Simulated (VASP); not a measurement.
Level of theory: PBEsol GGA, VASP's PBE PAW potentials (set 64) (plane waves; VASP 6.6.1).

Gaps are without spin-orbit coupling.

Order these relaxed crystals by band gap, smallest first: BN, R3m (160); Al2O3, R-3c (167); ZnCd3S4, P-43m (215); LiH, Fm-3m (225).

ZnCd3S4, P-43m (215) (1.21 eV), LiH, Fm-3m (225) (2.73 eV), BN, R3m (160) (4.13 eV), Al2O3, R-3c (167) (6.04 eV)
